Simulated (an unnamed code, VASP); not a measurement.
# LiCl: VASP beside the unnamed code

Wanted: the spread between two codes on one cell, functional and k mesh. The cell is generated by rule, not measured, and may not be a known phase. The structure shown is the end of the unnamed-code relaxation below.

Calculated with the unnamed code; plane waves, with VASP 6.6.1 beside it; r2SCAN.

The structure was built from a prototype and need not be the compound's stable phase.

### 1. The structure

It takes space group I4/mmm (No. 139, tetragonal). The conventional cell has a = 3.642 Å, b = 3.642 Å, c = 5.083 Å, α = 90.00°, β = 90.00°, γ = 90.00°. Cl has 6 Li at 2.54 to 2.58 Å nearest. Li has 6 Cl at 2.54 to 2.58 Å nearest. Farther neighbours and most contacts between anions are not listed.

### 2. The unnamed code: relaxation, r2SCAN

The unnamed code runs on its default PAW (the set named soft_2) files.

This run makes the geometry at which the two programs are then compared.

File input.yaml:

```yaml
crystal:
  lattice:
    - [3.642, 0.0, 0.0]
    - [0.0, 3.642, 0.0]
    - [0.0, 0.0, 5.1496039441]
  atoms:
    - { symbol: Cl, position: [0.0, 0.0, 0.0] }
    - { symbol: Li, position: [0.5, 0.5, 0.0] }
    - { symbol: Cl, position: [0.5, 0.5, 0.5] }
    - { symbol: Li, position: [0.0, 0.0, 0.5] }
kpoints:
  mp_grid: { grid: [6, 6, 6] }
scf:
  occupations: { method: fixed }
  max_iter: 120
hamiltonian:
  xc: r2scan
output: {}
relax:
  f_tol: 0.01
  max_steps: 40
  cell: { fix: [a, b, angles] }
```

On the command line:

```bash
> dft run input.yaml --threads 4 --pin off --max-ram 8192MiB --backend cpu --events-out ev --progress --plain --runs-dir out
```

Numbers of over 12 decimals in the logs are rounded to 6 here.

The log of the run:

```text
Engine: dft, aarch64-unknown-linux-gnu
Pseudopotentials: kind: paw
Pseudopotential: Cl, paw, valence charge 7, recommended cutoff 500 eV (meta_gga), Cl.paw
Pseudopotential: Li, paw, valence charge 3, recommended cutoff 500 eV (meta_gga), Li.paw
Functional definition: r2SCAN
  parameter k0 = 0.174
  parameter k1 = 0.065
  parameter a1 = 4.9479
  exchange = r2scan_x(k0 = k0, k1 = k1, a1 = a1)
  correlation = r2scan_c
Crystal: 4 atoms, lattice volume = 68.305 Å³
Basis set: ecut = 500 eV, 1739 PW (Γ), exchange–correlation on 108×108×160 points (64 copies of the dense FFT grid, shifted against one another)
Bands: 14, of which v1, the nominal top of the filled ones, is band 10 counted from 1 (9 counted from 0)
Symmetry: 32 space group operations
Space group: I4/mmm (ITA 139), of the structure as read, at distance tolerance 4.1e-5 Å
k-points: 40 of 216
Non-local potential: Cl, projectors of the file, l = 0: 2, l = 1: 2, l = 2: 2
Non-local potential: Li, projectors of the file, l = 0: 3, l = 1: 2, l = 2: 1
PAW form: soft (Blöchl's): semilocal exchange-correlation on the pseudo side does not see the compensation charge
PAW frozen core: Cl, regenerated for the run's functional (the file was generated under x = pbe(κ = 0.804, μ = 0.219515), c = pbe(β = 0.066725))
PAW one-centre angular grid: Cl, 302 points (default); XC on 160 Gauss nodes
PAW one-centre angular grid: Li, 302 points (default); XC on 327 of its mesh's 2665 points in the sphere
Initial density: superposition of atomic densities (neutral atoms: chi_scale 0, normalization atom), corrected by the library's trained network
Initial wavefunctions: pseudopotential atomic-orbital guess
Functional: x = r2scan, c = r2scan; τ floored in thin density (d = 2e-4 eV/Å³)
SCF iter   1: F=—  HF=-2585.542244 eV  |F-HF|=—  |Δ(HF+E_count)|=         —  Δρ=4.36e-3  dr2=6.22e-3  dr2_τ=4.03e-3  ethr=1.77e-3  ⟨swp⟩=5.0  Hψ=2801  notcnv=0  defer=76
preconditioner: auto → none  [insulator: Δε(μ)=7.123 eV  Ē_g=13.916 eV  n_scr=14 (ndim 8)  ℏωp=18.0 eV  f_vac=0.000  ε∞_Penn≈2.7]
SCF iter   2: F=—  HF=-2585.582575 eV  |F-HF|=—  |Δ(HF+E_count)|=   4.03e-2  Δρ=2.03e-3  dr2=1.43e-3  dr2_τ=7.56e-5  ethr=3.11e-5  ⟨swp⟩=2.4  Hψ=1341  notcnv=0  defer=79
SCF iter   3: F=—  HF=-2585.582769 eV  |F-HF|=—  |Δ(HF+E_count)|=   1.94e-4  Δρ=5.22e-4  dr2=1.28e-4  dr2_τ=3.35e-5  ethr=7.15e-6  ⟨swp⟩=3.0  Hψ=961  notcnv=0  defer=79
SCF iter   4: F=—  HF=-2585.582751 eV  |F-HF|=—  |Δ(HF+E_count)|=   1.79e-5  Δρ=4.10e-5  dr2=1.41e-6  dr2_τ=1.12e-7  ethr=6.42e-7  ⟨swp⟩=2.1  Hψ=820  notcnv=0  defer=8
SCF iter   5: F=—  HF=-2585.582754 eV  |F-HF|=—  |Δ(HF+E_count)|=   2.97e-6  Δρ=1.04e-5  dr2=1.71e-8  dr2_τ=6.26e-9  ethr=7.04e-9  ⟨swp⟩=2.0  Hψ=878  notcnv=0
SCF iter   6: F=-2585.582754 eV  HF=-2585.582754 eV  |F-HF|=1.77e-9  |Δ(HF+E_count)|=   4.05e-8  Δρ=8.35e-7  dr2=5.15e-10  dr2_τ=2.08e-10  ethr=8.53e-11  ⟨swp⟩=2.0  Hψ=1888  notcnv=0
SCF 1 converged in 6 iterations: F = -2585.582754 eV  dr2 = 5.15e-10
  greatest PAW one-centre occupation: 0.999 electrons in one spin orbital (limit 2), on the Li atom at site 3 (counted from 0), in its partial waves of l = 0
relax step   1: F+E_penalty+E_count = -2585.58275390 eV  Δ(F+E_penalty+E_count) = +0.000e0 eV  max|allowed force component| = 2.316e-30 eV/Å  Δτ_max = 0.0000 Å  P = -0.731 GPa  Ω = 68.305 Å³  fix = [a, b, alpha, beta, gamma]  reactions: a -0.732, b -0.732 GPa  (6 SCF iters, dr2 threshold 1.00e-7 eV, accepted)
[...]
relax step   2: F+E_penalty+E_count = -2585.58414708 eV  Δ(F+E_penalty+E_count) = -1.393e-3 eV  max|allowed force component| = 1.815e-30 eV/Å  Δτ_max = 0.0000 Å  P = -0.550 GPa  Ω = 67.923 Å³  energy of the carried Pulay correction = +2.559e-5 eV  fix = [a, b, alpha, beta, gamma]  reactions: a -0.618, b -0.618 GPa  (3 SCF iters, dr2 threshold 4.00e-7 eV, accepted)
[...]
relax step   3: F+E_penalty+E_count = -2585.58479223 eV  Δ(F+E_penalty+E_count) = -6.452e-4 eV  max|allowed force component| = 8.406e-30 eV/Å  Δτ_max = 0.0000 Å  P = -0.295 GPa  Ω = 67.419 Å³  energy of the carried Pulay correction = +5.959e-5 eV  fix = [a, b, alpha, beta, gamma]  reactions: a -0.460, b -0.460 GPa  (4 SCF iters, dr2 threshold 4.00e-7 eV, accepted)
[...]
relax step   4: F+E_penalty+E_count = -2585.58473445 eV  Δ(F+E_penalty+E_count) = +5.778e-5 eV  max|allowed force component| = 4.068e-30 eV/Å  Δτ_max = 0.0000 Å  P = -0.295 GPa  Ω = 67.419 Å³  fix = [a, b, alpha, beta, gamma]  reactions: a -0.459, b -0.459 GPa  stress off target by 3.41e-2 GPa on what of the cell is left free  SCF on the basis re-selected at this cell (its energy is not comparable with the rows above)  (4 SCF iters)
basis re-selected at this cell: Δ(F+E_penalty+E_count) = +5.778e-5 eV, ΔP = +0.000 GPa vs the last step (what re-selecting the basis moved, of the pressure what is left beyond the Pulay correction that the steps carried, after the strain that the cell walked since its last selection, with what the two solves' SCF thresholds leave and, on support functions, any second-order correction that the steps lacked; it is no m [...]
SCF converged after 4 iterations
Free energy (F): -2585.584734 eV
Harris-Foulkes:  -2585.584734 eV  (|F-HF|=4.64e-11)
Internal energy: -2585.584734 eV  (E = F + TS)
E sigma→0 (E₀):  -2585.584734 eV
Fermi energy:    1.347089 eV
--- Per-component energies (eV) ---
  E_band       = -221.325308
  E_kinetic    = 367.121912
  E_local      = -648.746425  (includes V_loc(G=0)·N_el)
  E_nonlocal   = -9.951189
  E_hartree    = 189.344070
  E_xc         = -230.946680
  E_vxc        = -301.762333  (∫ρ·V_xc dr)
  E_paw        = -1376.909543  (= ΣΔE_a)
  E_vpaw       = -22.756453  (= ΣTr[D̂ρ^β])
  E_aug_tail   = -0.000128  (compensation charges beyond the density's cutoff)
  E_vtau       = 16.081220  (kinetic-family band-sum trace: ∫τ·v_τ [+ j·A + Jᵃ·Aᵃ] dr)
  E_ewald      = -875.223936
  E_core_change = -0.272814  (= ΣΔE_core)
  E_smearing   = -0.000000  (= −TS)
  E_closure    = -0.000000  (closes the sum)
  Σ components = -2585.584734   (vs F -2585.584734, Δ=0.00e0)
--- Forces (eV/Å), atoms counted from 1 ---
  atom   1  Cl    -0.00000000     0.00000000    -0.00000000
  atom   2  Li     0.00000000     0.00000000     0.00000000
  atom   3  Cl     0.00000000    -0.00000000    -0.00000000
  atom   4  Li    -0.00000000     0.00000000     0.00000000
  max |Σ_I F_I| component: 1.87e-30 eV/Å
--- Stress (GPa, compression-positive) ---
       -0.458910       0.000000       0.000000
        0.000000      -0.458910       0.000000
        0.000000       0.000000       0.034125
  P = ⅓ Tr σ = -0.2946 GPa (-2.946 kbar)
--- Relaxed structure (3 steps of the walk, 3 accepted, 1 SCFs on fresh bases) ---
  F+E_penalty+E_count = -2585.58473445 eV   max|allowed force component| = 4.068e-30 eV/Å   (the final SCF, on the basis selected at the relaxed cell)
  cell:  # Å, volume = 67.4186 Å³
    - [3.642, 0, 0.0]
    - [0, 3.642, 0.0]
    - [0.0, 0.0, 5.082764]
  atoms:
    - { symbol: Cl, position: [0, 0, 0.0] }
    - { symbol: Li, position: [0.500000, 0.500000, 0.0] }
    - { symbol: Cl, position: [0.500000, 0.500000, 0.5] }
    - { symbol: Li, position: [0, 0, 0.5] }
```

The job ended after 4 s (4 threads of Arm Neoverse V2, shared host; peak memory 0.49 GiB).

The column dr2 measures how far the density is from self-consistency, as an energy; F and HF (Harris–Foulkes) agree once it is small.

### 3. VASP: single point, r2SCAN

The same cell, functional and mesh now go to VASP, with its own data sets.

Lines of VASP's logs that name or quote its potential files are left out.

File INCAR:

```
SYSTEM = LiCl
PREC = Accurate
ENCUT = 830
EDIFF = 1E-06
NELM = 120
ISMEAR = 0
SIGMA = 0.01
LREAL = .FALSE.
ALGO = Normal
METAGGA = R2SCAN
LASPH = .TRUE.
NBANDS = 16
LORBIT = 11
LWAVE = .FALSE.
LCHARG = .FALSE.
ISIF = 2
GGA_COMPAT = .FALSE.
EFERMI = MIDGAP
LMIXTAU = .TRUE.
KPAR = 2
```

File POSCAR:

```
LiCl
1.0
    3.6420000000      0.0000000000      0.0000000000
    0.0000000000      3.6420000000      0.0000000000
    0.0000000000      0.0000000000      5.0827636534
Cl Li
2 2
Direct
    0.0000000000      0.0000000000      0.0000000000
    0.5000000000      0.5000000000      0.5000000000
    0.5000000000      0.5000000000      0.0000000000
    0.0000000000      0.0000000000      0.5000000000
```

File KPOINTS:

```
Automatic mesh
0
Gamma
6 6 6
0 0 0
```

PAW data sets: Cl and Li_sv (PBE family, release 64).

On the command line:

```bash
> mpirun -np 2 vasp_std
```

The log of the run:

```text
[banner, memory and clock lines left out]
running    2 mpi-ranks, on    1 nodes
 distrk:  each k-point on    1 cores,    2 groups
 distr:  one band on    1 cores,    1 groups

 POSCAR found type information on POSCAR ClLi
 POSCAR found :  2 types and       4 ions
|                                                                             |
|               ----> ADVICE to this user running VASP <----                  |
|                                                                             |
|     You enforced a specific xc type in the INCAR file but a different       |
|     [... a line on the potential file left out ...]
|     I HOPE YOU KNOW WHAT YOU ARE DOING!                                     |
|                                                                             |

 LDA part: xc-table for (None), standard interpolation
 POSCAR, INCAR and KPOINTS ok, starting setup
 FFT: planning ... GRIDC
 FFT: planning ... GRID_SOFT
 FFT: planning ... GRID
 WAVECAR not read
 entering main loop
       N       E                     dE             d eps       ncg     rms          rms(c)
DAV:   1     0.130345571885E+03    0.13035E+03   -0.11875E+04  1280   0.172E+03
DAV:   2    -0.146029296096E+02   -0.14495E+03   -0.13921E+03  1664   0.319E+02
DAV:   3    -0.286687001602E+02   -0.14066E+02   -0.14007E+02  2416   0.785E+01
DAV:   4    -0.291175372392E+02   -0.44884E+00   -0.44841E+00  1784   0.155E+01
DAV:   5    -0.291404982700E+02   -0.22961E-01   -0.22960E-01  2016   0.262E+00    0.365E+00
DAV:   6    -0.264846571530E+02    0.26558E+01   -0.90643E-01  1576   0.796E+00    0.409E+00
DAV:   7    -0.248895842546E+02    0.15951E+01   -0.36552E-01  1320   0.536E+00    0.194E+00
DAV:   8    -0.245044484610E+02    0.38514E+00   -0.21431E-01  1688   0.336E+00    0.982E-01
DAV:   9    -0.248320008366E+02   -0.32755E+00   -0.21576E-01  1280   0.528E+00    0.733E-01
DAV:  10    -0.247237026533E+02    0.10830E+00   -0.11502E-01  1360   0.465E+00    0.716E-01
DAV:  11    -0.249753043999E+02   -0.25160E+00   -0.78932E-02  1400   0.353E+00    0.744E-01
DAV:  12    -0.247297129003E+02    0.24559E+00   -0.11627E-01  1296   0.456E+00    0.610E-01
DAV:  13    -0.247832333376E+02   -0.53520E-01   -0.20753E-02  1360   0.192E+00    0.514E-01
DAV:  14    -0.251649110274E+02   -0.38168E+00   -0.12800E-01  1288   0.405E+00    0.718E-01
[...]
DAV:  21    -0.251731112618E+02   -0.10902E-06   -0.13206E-05  1496   0.456E-02    0.582E-02
DAV:  22    -0.251734484816E+02   -0.33722E-03   -0.14024E-04  1336   0.163E-01    0.601E-02
DAV:  23    -0.251733967083E+02    0.51773E-04   -0.14173E-05  1904   0.417E-02    0.529E-02
DAV:  24    -0.251734319057E+02   -0.35197E-04   -0.12013E-05  1392   0.384E-02    0.400E-02
DAV:  25    -0.251734401194E+02   -0.82136E-05   -0.61294E-06  1400   0.281E-02    0.131E-02
DAV:  26    -0.251734465031E+02   -0.63837E-05   -0.67022E-07  1288   0.975E-03    0.910E-03
DAV:  27    -0.251734523995E+02   -0.58964E-05   -0.23715E-06  1352   0.194E-02    0.439E-03
DAV:  28    -0.251734521975E+02    0.20202E-06   -0.11720E-06  1088   0.154E-02
   1 F= -.25173452E+02 E0= -.25173452E+02  d E =0.000000E+00
```

Hardware: 2 MPI ranks of Intel Xeon Platinum 8559C (Emerald Rapids), shared host.

Parts of OUTCAR (step 3):

```text
ion  position               nearest neighbor table
   1  0.000  0.000  0.000-   4 2.54   4 2.54   3 2.58   3 2.58   3 2.58   3 2.58
   2  0.500  0.500  0.500-   3 2.54   3 2.54   4 2.58   4 2.58   4 2.58   4 2.58
   3  0.500  0.500  0.000-   2 2.54   2 2.54   1 2.58   1 2.58   1 2.58   1 2.58
   4  0.000  0.000  0.500-   1 2.54   1 2.54   2 2.58   2 2.58   2 2.58   2 2.58

  LATTYP: Found a simple tetragonal cell.
 ALAT       =     3.6420000000
 C/A-ratio  =     1.3955968296

 Subroutine GETGRP returns: Found 16 space group operations
 (whereof 16 operations were pure point group operations)

The static configuration has the point symmetry D_4h.

 Found     40 irreducible k-points:

   k-points           NKPTS =     40   k-points in BZ     NKDIM =     40   number of bands    NBANDS=     16

   dimension x,y,z NGX =    36 NGY =   36 NGZ =   48
   dimension x,y,z NGXF=    72 NGYF=   72 NGZF=   96

   ENCUT  =  830.0 eV  61.00 Ry    7.81 a.u.   8.56  8.56 11.94*2*pi/ulx,y,z

   NELECT =      20.0000    total number of electrons

 k-points in reciprocal lattice and weights: Automatic mesh
   0.00000000  0.00000000  0.00000000       0.005
   0.16666667  0.00000000  0.00000000       0.019
   0.33333333  0.00000000  0.00000000       0.019
   0.50000000  0.00000000  0.00000000       0.009
   0.16666667  0.16666667  0.00000000       0.019
   0.33333333  0.16666667  0.00000000       0.037
   0.50000000  0.16666667  0.00000000       0.019
   0.33333333  0.33333333  0.00000000       0.019
   0.50000000  0.33333333  0.00000000       0.019
[...]
0.50000000  0.33333333  0.50000000       0.019
   0.50000000  0.50000000  0.50000000       0.005

 average (electrostatic) potential at core
       1 -95.9534       2 -95.9534       3 -66.3744       4 -66.3744

 E-fermi :   3.8520

 k-point     1 :       0.0000    0.0000    0.0000
  band No.  band energies     occupation
    ...
      6      -0.9583      2.00000
      7      -0.9583      2.00000
      8       0.1691      2.00000
      9       0.2071      2.00000
     10       0.2071      2.00000
     11       7.4969      0.00000
     12       8.9453      0.00000
     13       9.0803      0.00000
     14      12.8230      0.00000
     15      12.8230      0.00000
    ...

 k-point     2 :       0.1667    0.0000    0.0000
  band No.  band energies     occupation
    ...
      6      -1.3116      2.00000
      7      -0.8294      2.00000
      8      -0.3266      2.00000
      9      -0.0111      2.00000
     10       0.2018      2.00000
     11       8.0472      0.00000
     12       9.0201      0.00000
     13      10.0013      0.00000
     14      11.9901      0.00000
     15      12.8057      0.00000
    ...

 k-point     3 :       0.3333    0.0000    0.0000
  band No.  band energies     occupation
    ...
      6      -1.8457      2.00000
      7      -1.2879      2.00000
      8      -0.5356      2.00000
      9      -0.4982      2.00000
     10       0.1251      2.00000
     11       8.8996      0.00000
     12       9.1153      0.00000
     13      11.2041      0.00000
     14      11.6054      0.00000
     15      11.6970      0.00000
    ...

  Total       -0.4363257     -0.4363257     -0.2294148      0.0000000      0.0000000      0.0000000
  in kB      -10.3691111    -10.3691111     -5.4519553      0.0000000      0.0000000      0.0000000
  external PRESSURE =      -8.7300592 kB  Pullay stress =       0.0000000 kB

  energy-cutoff  :      830.00
  volume of cell :       67.42
      direct lattice vectors                 reciprocal lattice vectors
     3.642000000  0.000000000  0.000000000     0.274574410  0.000000000  0.000000000
     0.000000000  3.642000000  0.000000000     0.000000000  0.274574410  0.000000000
     0.000000000  0.000000000  5.082763653     0.000000000  0.000000000  0.196743360

 POSITION                                       TOTAL-FORCE (eV/Angst)
 -----------------------------------------------------------------------------------
      0.00000      0.00000      0.00000         0.000000     -0.000000     -0.000000
      1.82100      1.82100      2.54138         0.000000      0.000000      0.000000
      1.82100      1.82100      0.00000        -0.000000     -0.000000     -0.000000
      0.00000      0.00000      2.54138         0.000000      0.000000     -0.000000
 -----------------------------------------------------------------------------------
    total drift:                                0.000000      0.000000      0.000000

  FREE ENERGIE OF THE ION-ELECTRON SYSTEM (eV)
  ---------------------------------------------------
  free  energy   TOTEN  =       -25.1734521975 eV

  energy  without entropy=      -25.1734521975  energy(sigma->0) =      -25.17345220

 total charge
# of ion       s       p       d       tot
------------------------------------------
    1        1.596   3.626   0.000   5.222
    2        1.596   3.626   0.000   5.222
    3        2.004   0.010   0.000   2.013
    4        2.004   0.010   0.000   2.013
--------------------------------------------------
tot          7.200   7.271   0.000  14.471

[... 3 further parts left out ...]
```

The run ends at a pressure of -0.87 GPa.

### 4. Side by side

Known differences besides the potentials themselves: VASP keeps PBE cores, the unnamed code makes them for the functional; fixed occupations in the unnamed code, narrow Gaussian smearing in VASP; the cutoff is 500 eV in the unnamed code and 830 eV in VASP; the unnamed code's pressure holds a Pulay correction, VASP's none. Total energies have different zeros and are not compared.

Compared:

```
              quantity  unnamed  VASP  difference
        pressure (GPa)   -0.29  -0.87       +0.58
gap on the k mesh (eV)   7.221  7.290      -0.069
```

A gap on the mesh is an upper bound, since the band edges may lie between its points.

### 5. Summary of results

```
difference in gap on the k mesh (single point, r2SCAN) : -0.069 eV
difference in pressure (single point, r2SCAN)          : 0.58 GPa
```

**Reading.** The difference in gap on the k mesh is -0.069 eV (single point, r2SCAN), within the 0.08 eV picked in this series as the mark of a large difference. How closely two codes agree says nothing of how well the functional describes the real material.

[Lines on the potential files, build, host, timing and source positions are cut from VASP's logs without a mark.]

[Logs are printed without paths, hosts, clocks, repeated set-up lines and the standing remarks that a program may print on its own settings, such as how far it seeks lower states.]

[Hosts, paths, dates, database ids (printed as entryN), source tags and the programs' standing remarks are cut or masked in the printed files.]

[VASP runs that did not converge can be left out without a line of their own.]
